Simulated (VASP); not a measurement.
Calculation: PBE GGA, VASP's PBE PAW potentials (set 64) (plane waves; VASP 6.6.1).

The input files of a VASP run:

INCAR:
```
GGA = PE
EDIFF = 1E-7
NEDOS = 601
LREAL = F   # projection in real space or not
ENCUT = 520   # plane-wave cut-off (eV)
LMAXMIX = 4   # l cut-off of mixed one-centre charges
LORBIT = 11   # lm-projected
LASPH = T   # aspherical one-centre terms
ISMEAR = -5
ISIF = 2
LWAVE = F
LCHARG = T
PREC = Accurate
NELM = 100
ALGO = Normal   # blocked Davidson
SYSTEM = SrSe
```

### POSCAR
```
SrSe
4.4564780
  0.0000000000   0.7071067992   0.7071067992
  0.7071067992   0.0000000000   0.7071067992
  0.7071067992   0.7071067992   0.0000000000
Sr Se
1 1
Cartesian
  0.0000000000   0.0000000000   0.0000000000
  0.7071067992   0.7071067992   0.7071067992
```

File KPOINTS:
```
kpoints
0
Gamma
 8 8 8
0 0 0
```

POTCAR, in this order: Sr_sv Se (PBE.64 set). Program: vasp_std.

Output of the run:

File OSZICAR:
```
       N       E                     dE             d eps       ncg     rms          rms(c)
DAV:   1     0.716536207316E+02    0.71654E+02   -0.73740E+03   696   0.119E+03
DAV:   2    -0.511881672466E+01   -0.76772E+02   -0.71940E+02   844   0.211E+02
DAV:   3    -0.930960227636E+01   -0.41908E+01   -0.41518E+01   936   0.453E+01
DAV:   4    -0.951089677579E+01   -0.20129E+00   -0.20116E+00  1076   0.862E+00
DAV:   5    -0.951349616633E+01   -0.25994E-02   -0.25993E-02   904   0.104E+00    0.148E+01
DAV:   6    -0.927071985249E+01    0.24278E+00   -0.49913E-01   844   0.375E+00    0.950E+00
DAV:   7    -0.927466622984E+01   -0.39464E-02   -0.33806E-01  1012   0.363E+00    0.198E+00
DAV:   8    -0.927205725430E+01    0.26090E-02   -0.48481E-02   860   0.117E+00    0.405E-01
DAV:   9    -0.927226589716E+01   -0.20864E-03   -0.16814E-03   880   0.307E-01    0.148E-01
DAV:  10    -0.927264964139E+01   -0.38374E-03   -0.33971E-04   824   0.136E-01    0.209E-02
DAV:  11    -0.927267780668E+01   -0.28165E-04   -0.38285E-05   988   0.396E-02    0.217E-02
DAV:  12    -0.927268095479E+01   -0.31481E-05   -0.64635E-06   876   0.172E-02    0.941E-03
DAV:  13    -0.927268100556E+01   -0.50777E-07   -0.29910E-07   872   0.381E-03
   1 F= -.92726810E+01 E0= -.92726810E+01  d E =0.000000E+00
```

OUTCAR:
```
------------------------ aborting loop because EDIFF is reached ----------------------------------------
  FORCE on cell =-STRESS in cart. coord.  units (eV):
  Direction    XX          YY          ZZ          XY          YZ          ZX
  --------------------------------------------------------------------------------------
  Total        0.0031460      0.0031460      0.0031460      0.0000000      0.0000000      0.0000000
  in kB        0.0805399      0.0805399      0.0805399      0.0000000      0.0000000      0.0000000
  external PRESSURE =       0.0805399 kB  Pullay stress =       0.0000000 kB
  volume of cell :       62.58
      direct lattice vectors                 reciprocal lattice vectors
     0.000000000  3.151205894  3.151205894    -0.158669416  0.158669416  0.158669416
     3.151205894  0.000000000  3.151205894     0.158669416 -0.158669416  0.158669416
     3.151205894  3.151205894  0.000000000     0.158669416  0.158669416 -0.158669416
 POSITION                                       TOTAL-FORCE (eV/Angst)
 -----------------------------------------------------------------------------------
      0.00000      0.00000      0.00000         0.000000      0.000000     -0.000000
      3.15121      3.15121      3.15121        -0.000000     -0.000000      0.000000
 -----------------------------------------------------------------------------------
    total drift:                                0.000000      0.000000      0.000000
  FREE ENERGIE OF THE ION-ELECTRON SYSTEM (eV)
  ---------------------------------------------------
  free  energy   TOTEN  =        -9.2726810056 eV

  energy  without entropy=       -9.2726810056  energy(sigma->0) =       -9.27268101

 total charge

# of ion       s       p       d       tot
------------------------------------------
    1        2.009   5.777   0.189   7.975
    2        1.431   2.464   0.003   3.898
--------------------------------------------------
tot          3.440   8.242   0.192  11.874
```
(Selected blocks of OUTCAR.)

The compound is SrSe in the rock salt structure. It was relaxed first.
